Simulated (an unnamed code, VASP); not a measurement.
# One calculation of PdPt3S8, two programs

```
Pd Pt S
1.0
     7.14438    0.00000    0.00000
    -3.57219    6.18722    0.00000
     0.00000    0.00000    6.45994
Pd Pt S
1 3 8
Direct
  0.00000 0.00000 0.00000
  0.00000 0.50000 0.00000
  0.50000 0.50000 0.00000
  0.50000 0.00000 0.00000
  0.33333 0.66667 0.80951
  0.33424 0.16712 0.80952
  0.83288 0.66576 0.80952
  0.83288 0.16712 0.80952
  0.16712 0.83288 0.19048
  0.16712 0.33424 0.19048
  0.66576 0.83288 0.19048
  0.66667 0.33333 0.19049
```

Alike in both runs: functional PBE; k mesh 6 × 6 × 4; occupations gaussian, width 0.02 eV; no spin polarisation.

The unnamed code relaxed the structure, and its values are those at the end. VASP's run is a single point on that final structure, the one shown.

```csv
,VASP,unnamed code
version,VASP 6.6.1,unnamed code
potentials or method,"VASP PAW PBE potentials, release 64 (Pd, Pt, S)","scalar-relativistic, plane waves, PAW"
plane-wave cutoff (eV),520,420
valence electrons in the cell,88,120
```

The unnamed code gave:

```
gap on the k mesh at the Fermi level (eV) : 1.09
least direct gap on the mesh (eV)         : 1.21
pressure (GPa)                            : 0.0
rms of the force components (eV/Å)        : 0.000
```

Task: Estimate VASP's values.

Result: gap on the k mesh at the Fermi level (eV): 1.09; least direct gap on the mesh (eV): 1.21; pressure (GPa): -0.3; rms of the force components (eV/Å): 0.017.

The two sets of potentials don't hold the same shells in valence.

Caveats: spin-orbit coupling is left out, which moves the levels of the heavy elements; this functional lacks dispersion, which binds the layers, so the pressure and a relaxed spacing across them are unreliable. A k mesh can miss the band edges. Expect the measured gap to be larger: semilocal functionals such as PBE lack the derivative discontinuity.

Run times:

|  | unnamed code | VASP |
| --- | --- | --- |
| wall time | 78 s | not given |
| run on | 1 thread | 1 core |
| processor | Arm Neoverse V2 | AMD EPYC 9R45 (Zen 5) |
| launch command | `dft run input.yaml --threads 1 --pin off --max-ram 2560MiB --backend cpu --events-out ev --progress --plain --runs-dir out` | `mpirun -np 1 vasp_std > vasp.out` |

Each run was timed once on a shared host, so it is rough. The unnamed code's time covers its whole relaxation, of 2 steps. The unnamed code was a development build.
